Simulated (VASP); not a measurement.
Wanted: the native input for a VASP 6.6.1 run.

| Item | Value |
| --- | --- |
| Task | single point |
| Functional | PBE |
| Dispersion | D3(BJ) |
| Potentials or basis | VASP PAW PBE potentials, release 64 (La, Se, Br) |
| Cutoff | 520 eV |
| k mesh | 9 × 9 × 1 |
| Occupations | gaussian, width 0.02 eV |
| Spin | no spin polarisation |
| Dipole correction | yes |
| Further INCAR settings | ALGO = Normal; EDIFF = 1e-06; NBANDS = 19 |

The structure of LaSeBr lies in POSCAR:

```
LaSeBr
1.0
    4.2157873513      0.0000000000      0.0000000000
   -2.1078936757      3.6509789432      0.0000000000
    0.0000000000      0.0000000000     32.0000000000
La Se Br
1 1 1
Direct
    0.0000000000      0.0000000000      0.5048293126
    0.3333333333      0.6666666667      0.5536293994
    0.3333333333      0.6666666667      0.4415412880
```

The cell was built by a generator and needn't be a form met in nature.

These files were run (other wordings do the same):

INCAR

```
SYSTEM = LaSeBr
PREC = Accurate
ENCUT = 520
EDIFF = 1E-6
ISMEAR = 0
SIGMA = 0.02
LREAL = .False.
LASPH = .True.
NELM = 100
ALGO = Normal
ISIF = 2
LWAVE = .False.
LCHARG = .False.
LDIPOL = .True.
IDIPOL = 3
DIPOL = 0.5 0.5 0.500
GGA = PE
IVDW = 12
NBANDS = 19
```

KPOINTS

```
regular mesh
0
Gamma
  9 9 1
  0 0 0
```

Potentials or basis: VASP PAW PBE potentials, release 64 (La, Se, Br).

Command:

```console
$ cat potpaw_PBE.64/La/POTCAR potpaw_PBE.64/Se/POTCAR potpaw_PBE.64/Br/POTCAR > POTCAR
$ mpirun -np 1 vasp_std > vasp.out
```

It gave:

```
Largest force              : 0.005 eV/Å
Band gap on the k mesh     : 2.40 eV, direct
Dispersion energy per atom : -0.202 eV
```

Caveat: spin-orbit coupling is left out, which moves the levels of the heavy elements.

Run time: 110 s on 1 thread of Intel(R) Xeon(R) 6975P-C (Granite Rapids), on a shared host, peak memory 0.64 GiB.
